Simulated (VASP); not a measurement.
VASP runs on Nb3Sn (space group Pm-3n) share one base input (PBE GGA, plane waves, VASP's PBE PAW potentials (set 64)) and change the settings named in each case.

### KPOINTS
```
kpoints
0
gamma
  5 5 5
```

### POSCAR
```
Nb3Sn
1
    5.4001690000     0.0000000000     0.0000000000
    0.0000000000     5.4001690000     0.0000000000
    0.0000000000     0.0000000000     5.4001690000
Nb Sn
6 2
Direct
  0.2500000000   0.0000000000   0.5000000000
  0.7500000000   0.0000000000   0.5000000000
  0.5000000000   0.7500000000   0.0000000000
  0.5000000000   0.2500000000   0.0000000000
  0.0000000000   0.5000000000   0.7500000000
  0.0000000000   0.5000000000   0.2500000000
  0.0000000000   0.0000000000   0.0000000000
  0.5000000000   0.5000000000   0.5000000000
```

### INCAR
```
SYSTEM=Nb3Sn
PREC=Accurate; ENCUT=300; LREAL=.False.
LASPH=.True.
EDIFF=1E-6; NELM=100; ALGO=Normal
LMAXMIX=4
ISMEAR=0; SIGMA=0.1
GGA=PE
ISIF=2
LWAVE=.False.; LCHARG=.False.
```

POTCAR, in this order: Nb_sv Sn_d (PBE.64 set). Program: vasp_std.

```json
[
 {"change": "base run", "E(σ→0) (eV/atom)": "-8.7672", "pressure (GPa)": "-7.55", "−TS (eV)": "-0.0894"},
 {"change": "GGA removed, POTCAR Nb_sv Sn_d (LDA.64 set)", "E(σ→0) (eV/atom)": "-9.6750", "pressure (GPa)": "-15.88", "−TS (eV)": "-0.0899"},
 {"change": "GGA_COMPAT = .FALSE., LNONCOLLINEAR = .TRUE., LSORBIT = .TRUE., MAGMOM = 0.0 0.0 0.0 0.0 0.0 0.0 0.0 0.0 0.0 0.0 0.0 0.0 0.0 0.0 0.0 0.0 0.0 0.0 0.0 0.0 0.0 0.0 0.0 0.0, program vasp_ncl", "E(σ→0) (eV/atom)": "-8.8458", "pressure (GPa)": "-7.55", "−TS (eV)": "-0.0881"},
 {"change": "KPOINTS 3×3×3 Γ-centred mesh", "E(σ→0) (eV/atom)": "-8.7855", "pressure (GPa)": "-7.93", "−TS (eV)": "-0.0951"}
]
```
 Energies of different potentials or functionals have different zeros.  Unless said otherwise, spin-orbit coupling is left out, though it shifts the bands of the heavy elements here. At 300 eV the pressure can carry a Pulay error.

Left out are runs that ran out of time, are held back, or changed the cell or the kind of run, fixed moments of cells without a moment, rows past the twelfth, gaps on odd meshes, pressures of charged cells and columns that move by less than the noise.

The structure comes from a computed database's Nb3Sn entry; how it stands against other phases isn't given here. The cell was not relaxed at this level, its lattice was scaled by up to 2.5 %.
